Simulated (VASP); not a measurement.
Data:

```
CELL_PARAMETERS angstrom
      2.85372     0.00000     0.00000
      0.00000     2.85372     0.00000
      0.00000     0.00000    31.09035
ATOMIC_POSITIONS crystal
  Al 0.50000 0.00000 0.27284
  Al 0.00000 0.50000 0.33774
  Al 0.50000 0.00000 0.40264
  Al 0.00000 0.50000 0.46755
  Al 0.50000 0.00000 0.53245
  Al 0.00000 0.50000 0.59736
  Al 0.50000 0.00000 0.66226
  Al 0.00000 0.50000 0.72716
```

Method: PBE GGA, VASP's PBE PAW potentials (set 64) (plane waves; VASP 6.6.1). Numerical set-up: PREC = Normal, EDIFF = 1E-5, 400 eV cut-off, 10×10×1 Γ-centred mesh, first-order Methfessel-Paxton smearing of 0.10 eV, potentials Al.

Problem. The ions are relaxed. Predict the relaxed structure.

Solution. 
```
CELL_PARAMETERS angstrom
      2.85372     0.00000     0.00000
      0.00000     2.85372     0.00000
      0.00000     0.00000    31.09035
ATOMIC_POSITIONS crystal
  Al 0.50000 0.00000 0.26763
  Al 0.00000 0.50000 0.33378
  Al 0.50000 0.00000 0.40094
  Al 0.00000 0.50000 0.46739
  Al 0.50000 0.00000 0.53261
  Al 0.00000 0.50000 0.59906
  Al 0.50000 0.00000 0.66622
  Al 0.00000 0.50000 0.73237
```

Problem. How much energy does the relaxation gain?

Solution. The energy (σ→0) changes by -3.6 meV/atom, in 13 ionic steps.

```
step  E(σ→0) (eV)  max force (eV/Å)  pressure (GPa)  volume (Å³)
----  -----------  ----------------  --------------  -----------
1        -28.9893             0.162           -0.30       253.19
2        -28.9952             0.134           -0.34       253.19
3        -29.0019             0.105           -0.41       253.19
4        -28.9952             0.201           -0.51       253.19
5        -29.0027             0.091           -0.44       253.19
6        -29.0045             0.066           -0.48       253.19
7        -29.0073             0.074           -0.59       253.19
8        -29.0090             0.066           -0.63       253.19
9        -29.0129             0.041           -0.75       253.19
10       -29.0175             0.034           -0.99       253.19
11       -29.0177             0.038           -1.04       253.19
12       -29.0163             0.077           -1.21       253.19
13       -29.0180             0.012           -1.10       253.19
```

The cell is a thin slab with vacuum, built from Al (fcc): (100) face.
